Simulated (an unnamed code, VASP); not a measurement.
# MoS2 in two plane-wave programs, part 2 of 2

Wanted: the spread between two codes on one cell, functional and k mesh. The cell is generated by rule, not measured, and may not be a known phase. Of the first pair: The structure shown is the start of the unnamed-code relaxation below; VASP solves that cell, so the two are compared at the walk's first step.

VASP 6.6.1 and the unnamed code.

So far: The starting structure; the unnamed code: relaxation, PBE with D3(BJ); VASP: single point, PBE with D3(BJ), start cell, pair 1.

### Step 3. VASP: single point, PBE with D3(BJ), start cell, pair 1 (continued)

Level of this step: PBE with D3(BJ), no spin polarisation; plane waves and PAW (S, Mo_sv); invented cell (VASP).

Numbers of over 12 decimals in the logs are rounded to 6 here.

OUTCAR, selected parts (step 3):

```text
ion  position               nearest neighbor table
   1  0.333  0.667  0.000-   7 2.46   7 2.46   7 2.46
   2  0.333  0.667  0.170-   7 2.46   7 2.46   7 2.46
   3  0.000  0.000  0.333-   8 2.46   8 2.46   8 2.46
   4  0.000  0.000  0.503-   8 2.46   8 2.46   8 2.46
   5  0.667  0.333  0.667-   9 2.46   9 2.46   9 2.46
   6  0.667  0.333  0.836-   9 2.46   9 2.46   9 2.46
   7  0.000  0.000  0.085-   2 2.46   1 2.46   2 2.46   1 2.46   2 2.46   1 2.46
   8  0.667  0.333  0.418-   3 2.46   4 2.46   3 2.46   4 2.46   3 2.46   4 2.46
   9  0.333  0.667  0.751-   6 2.46   5 2.46   6 2.46   5 2.46   6 2.46   5 2.46

  LATTYP: Found a hexagonal cell.
 ALAT       =     3.3000000000
 C/A-ratio  =     5.5757575758

 Subroutine GETGRP returns: Found  6 space group operations
 (whereof  6 operations were pure point group operations)

The static configuration has the point symmetry C_3v.

 Found     20 irreducible k-points:

   k-points           NKPTS =     20   k-points in BZ     NKDIM =     20   number of bands    NBANDS=     48

   dimension x,y,z NGX =    24 NGY =   24 NGZ =  120
   dimension x,y,z NGXF=    48 NGYF=   48 NGZF=  240

   ENCUT  =  400.0 eV  29.40 Ry    5.42 a.u.   5.38  5.38 30.01*2*pi/ulx,y,z

   NELECT =      78.0000    total number of electrons

 k-points in reciprocal lattice and weights: Automatic mesh
   0.00000000  0.00000000  0.00000000       0.008
   0.12500000 -0.00000000  0.00000000       0.047
   0.25000000 -0.00000000  0.00000000       0.047
   0.37500000 -0.00000000  0.00000000       0.047
   0.50000000 -0.00000000  0.00000000       0.023
   0.12500000  0.12500000  0.00000000       0.047
   0.25000000  0.12500000  0.00000000       0.094
   0.37500000  0.12500000  0.00000000       0.094
   0.25000000  0.25000000  0.00000000       0.047
[...]
0.25000000  0.25000000  0.50000000       0.047
   0.37500000  0.25000000  0.50000000       0.047

 average (electrostatic) potential at core
       1 -85.3278       2 -85.3329       3 -85.3278       4 -85.3327       5 -85.3277
       6 -85.3328       7 -75.8416       8 -75.8415       9 -75.8415

 E-fermi :   7.0732

 k-point     1 :       0.0000    0.0000    0.0000
  band No.  band energies     occupation
    ...
     35       4.3449      2.00000
     36       5.7070      2.00000
     37       5.8082      2.00000
     38       6.6433      2.00000
     39       6.6434      2.00000
     40       8.3433      0.00000
     41       8.3433      0.00000
     42       8.4118      0.00000
     43       8.4118      0.00000
     44       8.4120      0.00000
    ...

 k-point     2 :       0.1250   -0.0000    0.0000
  band No.  band energies     occupation
    ...
     35       4.7152      2.00000
     36       5.6744      2.00000
     37       5.7537      2.00000
     38       6.2030      2.00000
     39       6.2234      2.00000
     40       8.1970      0.00000
     41       8.2160      0.00000
     42       8.2214      0.00000
     43       8.3387      0.00000
     44       8.3731      0.00000
    ...

 k-point     3 :       0.2500   -0.0000    0.0000
  band No.  band energies     occupation
    ...
     35       4.6490      2.00000
     36       5.1380      2.00000
     37       5.3540      2.00000
     38       5.3703      2.00000
     39       5.4231      2.00000
     40       7.7869      0.00000
     41       7.9489      0.00000
     42       8.0895      0.00000
     43       8.1057      0.00000
     44       8.1844      0.00000
    ...

 Edisp (eV)   -3.52324

  Total     -14.21454   -14.21454    -8.01603     0.00000     0.00000    -0.00000
  in kB    -131.24023  -131.24024   -74.01055     0.00000     0.00000    -0.00000
  external pressure =     -112.16 kB  Pullay stress =        0.00 kB

  energy-cutoff  :      400.00
  volume of cell :      173.53
      direct lattice vectors                 reciprocal lattice vectors
     3.300000000  0.000000000  0.000000000     0.303030303  0.174954617  0.000000000
    -1.650000000  2.857884000  0.000000000     0.000000000  0.349909234  0.000000000
     0.000000000  0.000000000 18.400000000     0.000000000  0.000000000  0.054347826

 POSITION                                       TOTAL-FORCE (eV/Angst)
 -----------------------------------------------------------------------------------
     -0.00000      1.90526      0.00000         0.000000      0.000000      0.675141
     -0.00000      1.90526      3.12000        -0.000000      0.000000     -0.662907
      0.00000      0.00000      6.13333        -0.000000      0.000000      0.675141
      0.00000      0.00000      9.25333        -0.000000     -0.000000     -0.662907
      1.65000      0.95263     12.26667         0.000000     -0.000000      0.675141
      1.65000      0.95263     15.38667        -0.000000     -0.000000     -0.662907
      0.00000      0.00000      1.56000        -0.000000      0.000000     -0.012235
      1.65000      0.95263      7.69333         0.000000     -0.000000     -0.012235
     -0.00000      1.90526     13.82667        -0.000000      0.000000     -0.012235
 -----------------------------------------------------------------------------------
    total drift:                               -0.000000      0.000004      0.000291

  FREE ENERGIE OF THE ION-ELECTRON SYSTEM (eV)
  ---------------------------------------------------
  free  energy   TOTEN  =       -68.5860701201 eV

  energy  without entropy=      -68.5860701201  energy(sigma->0) =      -68.58607012

 total charge
# of ion       s       p       d       tot
------------------------------------------
    1        1.364   2.306   0.000   3.669
    2        1.364   2.306   0.000   3.670
    3        1.364   2.306   0.000   3.669
    4        1.364   2.306   0.000   3.670
    5        1.364   2.306   0.000   3.669
    6        1.364   2.306   0.000   3.670
    7        2.270   6.185   3.828  12.283
    8        2.270   6.185   3.828  12.283
    9        2.270   6.185   3.828  12.283
--------------------------------------------------
tot         14.994  32.389  11.484  58.867

[... 3 further parts left out ...]
```

The run ends at a pressure of -11.22 GPa, with forces up to 0.68 eV/Å.

### Step 4. Side by side

Known differences besides the potentials themselves: fixed occupations in the unnamed code, narrow Gaussian smearing in VASP; the cutoff is 420 eV in the unnamed code and 400 eV in VASP. Total energies have different zeros and are not compared.

Forces (eV/Å; atoms numbered as in POSCAR):

| atom | unnamed code x, y, z | VASP x, y, z |
| --- | --- | --- |
| S1 | 0.000, 0.000, 0.670 | 0.000, 0.000, 0.675 |
| S2 | 0.000, 0.000, -0.658 | 0.000, 0.000, -0.663 |
| S3 | 0.000, 0.000, 0.670 | 0.000, 0.000, 0.675 |
| S4 | 0.000, 0.000, -0.658 | 0.000, 0.000, -0.663 |
| S5 | 0.000, 0.000, 0.670 | 0.000, 0.000, 0.675 |
| S6 | 0.000, 0.000, -0.658 | 0.000, 0.000, -0.663 |
| Mo7 | 0.000, 0.000, -0.012 | 0.000, 0.000, -0.012 |
| Mo8 | 0.000, 0.000, -0.012 | 0.000, 0.000, -0.012 |
| Mo9 | 0.000, 0.000, -0.012 | 0.000, 0.000, -0.012 |

The forces differ by 2.4 meV/Å r.m.s., which is 0.8 % of the r.m.s. force of 0.315 eV/Å (both taken over all components).

### Step 5. The unnamed code: relaxation, PBE with D3(BJ)

This run makes the geometry at which the two programs are then compared. The cell compared in this pair holds 165.60 Å³, against 173.53 Å³ for the pair before.

The structure compared here is the end of the unnamed-code relaxation.

This is the run of step 2 again, met here at its other cell.

### Step 6. VASP: single point, PBE with D3(BJ), cell relaxed in part, pair 2

The same cell, functional and mesh now go to VASP, with its own data sets.

File INCAR:

```
SYSTEM = MoS2
PREC = Accurate
ENCUT = 500
EDIFF = 1E-06
NELM = 120
ISMEAR = 0
SIGMA = 0.01
LREAL = .FALSE.
ALGO = Normal
GGA = PE
IVDW = 12
NBANDS = 48
LASPH = .TRUE.
LORBIT = 11
LWAVE = .FALSE.
LCHARG = .FALSE.
ISIF = 2
GGA_COMPAT = .FALSE.
EFERMI = MIDGAP
KPAR = 2
```

File POSCAR:

```
MoS2
1.0
    3.3000000000      0.0000000000      0.0000000000
   -1.6500000000      2.8578838325      0.0000000000
    0.0000000000      0.0000000000     17.5594874448
S Mo
6 3
Direct
    0.3333333333      0.6666666667      0.9983951459
    0.3333333333      0.6666666667      0.1711962864
    0.0000000000      0.0000000000      0.3317284793
    0.0000000000      0.0000000000      0.5045296197
    0.6666666667      0.3333333333      0.6650618126
    0.6666666667      0.3333333333      0.8378629530
    0.0000000000      0.0000000000      0.0847563938
    0.6666666667      0.3333333333      0.4180897272
    0.3333333333      0.6666666667      0.7514230605
```

File KPOINTS:

```
Automatic mesh
0
Gamma
8 8 2
0 0 0
```

PAW data sets: S and Mo_sv (PBE family, release 64).

Started as:

```console
> mpirun -np 2 vasp_std
```

Log:

```text
[... set-up lines as in an earlier step ...]
 entering main loop
       N       E                     dE             d eps       ncg     rms          rms(c)
DAV:   1     0.692093892567E+03    0.69209E+03   -0.42793E+04  2088   0.149E+03
DAV:   2    -0.269308603081E+02   -0.71902E+03   -0.69500E+03  2304   0.389E+02
DAV:   3    -0.687920745630E+02   -0.41861E+02   -0.41161E+02  2392   0.832E+01
DAV:   4    -0.699162604792E+02   -0.11242E+01   -0.11183E+01  2408   0.134E+01
[...]
DAV:  14    -0.650170178280E+02   -0.29621E-05   -0.17037E-05  2264   0.189E-02    0.272E-02
DAV:  15    -0.650170191743E+02   -0.13463E-05   -0.45065E-06  2072   0.104E-02    0.510E-03
DAV:  16    -0.650170189273E+02    0.24704E-06   -0.16781E-06  1664   0.541E-03
   1 F= -.68716415E+02 E0= -.68716415E+02  d E =-.699547-131
```

From OUTCAR (step 6):

```text
 Edisp (eV)   -3.69940

  Total     -11.73360   -11.73360    -0.13020     0.00000     0.00000     0.00000
  in kB    -113.51976  -113.51976    -1.25966     0.00000     0.00000     0.00000
  external pressure =      -76.10 kB  Pullay stress =        0.00 kB

 POSITION                                       TOTAL-FORCE (eV/Angst)
 -----------------------------------------------------------------------------------
     -0.00000      1.90526     17.53131        -0.000000      0.000000      0.011782
     -0.00000      1.90526      3.00612        -0.000000      0.000000     -0.012083
      0.00000      0.00000      5.82498        -0.000000      0.000000      0.011782
      0.00000      0.00000      8.85928        -0.000000     -0.000000     -0.012083
      1.65000      0.95263     11.67814        -0.000000      0.000000      0.011782
      1.65000      0.95263     14.71244        -0.000000     -0.000000     -0.012083
      0.00000      0.00000      1.48828         0.000000     -0.000000      0.000301
      1.65000      0.95263      7.34144         0.000000     -0.000000      0.000301
     -0.00000      1.90526     13.19460         0.000000     -0.000000      0.000301
 -----------------------------------------------------------------------------------
    total drift:                               -0.000000      0.000000      0.000085

  FREE ENERGIE OF THE ION-ELECTRON SYSTEM (eV)
  ---------------------------------------------------
  free  energy   TOTEN  =       -68.7164146668 eV

  energy  without entropy=      -68.7164146668  energy(sigma->0) =      -68.71641467

[... 1 part as in an earlier step ...]

[... 2 further parts left out ...]
[key lines of the parts left out:]
E-fermi :   7.7221
```

The run ends at a pressure of -7.61 GPa, with forces up to 0.012 eV/Å.

### Step 7. Differences

What differs besides the data sets and the points named for the pairs above, as far as they apply: the cutoff is 420 eV in the unnamed code and 500 eV in VASP; the unnamed code's pressure holds a Pulay correction, VASP's none. Total energies have different zeros and are not compared.

The two programs side by side:

| quantity | unnamed code | VASP | difference |
| --- | --- | --- | --- |
| pressure (GPa) | -7.50 | -7.61 | +0.11 |
| gap on the k mesh (eV) | 0.325 | 0.343 | -0.018 |

The largest component of a force difference here is 12 meV/Å. A gap on the mesh is an upper bound, since the band edges may lie between its points.

### Step 8. What came out

```yaml
r_m_s_force_difference_single_point_pbe_with_d3_bj_start_cell_pair_1: 0.78 % of the r.m.s. force
difference_in_gap_on_the_k_mesh_single_point_pbe_with_d3_bj_cell_relaxed_in_part_pair_2: -0.018 eV
```

The r.m.s. force difference is 0.78 % of the r.m.s. force (single point, PBE with D3(BJ), start cell, pair 1), within the 3 % picked in this series as the mark of a large difference. How closely two codes agree says nothing of how well the functional describes the real material.

[Lines on the potential files, build, host, timing and source positions are cut from VASP's logs without a mark.]

[Logs are printed without paths, hosts, clocks, repeated set-up lines and the standing remarks that a program may print on its own settings, such as how far it seeks lower states.]

[Hosts, paths, dates, database ids (printed as entryN), source tags and the programs' standing remarks are cut or masked in the printed files.]

[VASP runs that did not converge can be left out without a line of their own.]
